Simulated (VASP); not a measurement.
VASP runs on LiCl (rock salt) share one base input (PBE GGA, plane waves, VASP's PBE PAW potentials (set 64)) and change the settings named in each case.

INCAR:
```
ISMEAR = 0
LREAL = .FALSE.   ! projection in real space or not
LCHARG = .FALSE.
ALGO = Normal   ! blocked Davidson
ENCUT = 520
SYSTEM = LiCl
GGA = PE
SIGMA = 0.05   ! width (eV)
EDIFF = 1E-6   ! SCF stop (eV)
LWAVE = .FALSE.
LASPH = .TRUE.
ISIF = 2   ! forces and stress, cell fixed
PREC = Accurate
NELM = 100
```

POSCAR:
```
LiCl
1
    0.0000000000     2.5829500000     2.6094630000
    2.6234530000     0.0000000000     2.6094630000
    2.6234530000     2.5829500000     0.0000000000
Li Cl
1 1
Direct
  0.0000000000   0.0000000000   0.0000000000
  0.4897080000   0.5102920000   0.5102920000
```

**KPOINTS**
```
Automatic mesh
0
Gamma
8 8 8
0 0 0
```

POTCAR, in this order: Li_sv Cl (PBE.64 set). Program: vasp_std.

```tsv
change	E(σ→0) (eV/atom)	pressure (GPa)	gap on the mesh (eV)	electronic steps
base run	-3.6907	-1.08	6.06	12
EDIFF = 1E-2	[?]	[?]	[?]	7
EDIFF = 1E-3	-3.6906	-1.04	6.05	9
EDIFF = 1E-4	-3.6906	-1.04	6.05	9
EDIFF = 1E-5	-3.6907	-1.08	6.06	11
EDIFF = 1E-8	-3.6907	-1.09	6.06	17
```

Task: What belongs in the gaps?

Result: 
- EDIFF = 1E-2, E(σ→0) (eV/atom): -3.6882
- EDIFF = 1E-2, pressure (GPa): -2.47
- EDIFF = 1E-2, gap on the mesh (eV): 5.99

Left out are runs that ran out of time, are held back, or changed the cell or the kind of run, fixed moments of cells without a moment, rows past the twelfth, gaps on odd meshes, pressures of charged cells and columns that move by less than the noise.

The compound is LiCl in the rock salt structure. The cell was not relaxed at this level, it is distorted from the ideal structure.
